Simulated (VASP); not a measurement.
Method: PBE GGA with D3 dispersion (Becke-Johnson damping), VASP's PBE PAW potentials (set 64) (plane waves; VASP 6.6.1).

Input for VASP

**KPOINTS**
```
Regular mesh
0
Gamma
6 6 4
```

### POSCAR
```
ZrSe2
1.0
  3.7387956908   0.0000000000   0.0000000000
 -1.8693978455   3.2378922699   0.0000000000
  0.0000000000   0.0000000000   6.0478315236
Zr Se
1 2
Direct
  1.0000000000   0.0000000000   0.0000000000
  0.3333330000   0.6666670000   0.2643687895
  0.6666670000   0.3333330000   0.7356312105
```

**INCAR**
```
SYSTEM=ZrSe2
PREC=Accurate; ENCUT=480; LREAL=F
LASPH=T
EDIFF=1E-6; NELM=100; ALGO=Normal
LMAXMIX=4
ISMEAR=0; SIGMA=0.05
GGA=PE; IVDW=12
IBRION=2; NSW=60; ISIF=3
EDIFFG=-0.02
LWAVE=F; LCHARG=F
```

POTCAR, in this order: Zr_sv Se (PBE.64 set). Program: vasp_std.

Q: Estimate the energy per atom (σ→0), dispersion energy, volume per atom, band gap (on the k-mesh).

A: 
```
Quantity                                                     Value
------------------------  ----------------------------------------
energy per atom (σ→0)                               -6.908 eV/atom
dispersion energy                                        -1.210 eV
band gap (on the k-mesh)  none (metal, semimetal or under 0.01 eV)
volume per atom                                     24.45 Å^3/atom
```

OSZICAR:
```
...
   2 F= -.20722829E+02 E0= -.20722531E+02  d E =-.370143E-03
       N       E                     dE             d eps       ncg     rms          rms(c)
DAV:   1    -0.195131105641E+02   -0.14902E-02   -0.27798E-02   768   0.138E+00    0.141E-01
DAV:   2    -0.195127199150E+02    0.39065E-03   -0.15973E-03   920   0.245E-01    0.667E-02
DAV:   3    -0.195126367498E+02    0.83165E-04   -0.21754E-04   960   0.114E-01    0.271E-02
DAV:   4    -0.195126250009E+02    0.11749E-04   -0.46013E-05  1208   0.453E-02    0.172E-02
DAV:   5    -0.195126243102E+02    0.69067E-06   -0.38530E-06   872   0.147E-02
   3 F= -.20722877E+02 E0= -.20722579E+02  d E =-.418126E-03
```

The compound is ZrSe2 in the 1T layered structure. This run relaxes it. Symmetry was kept, so distortions that lower it aren't found. The k-mesh is coarse (spacing up to 0.32 per Å, 2π included), so the numbers may not be converged in it. The start is the result of an earlier pass.
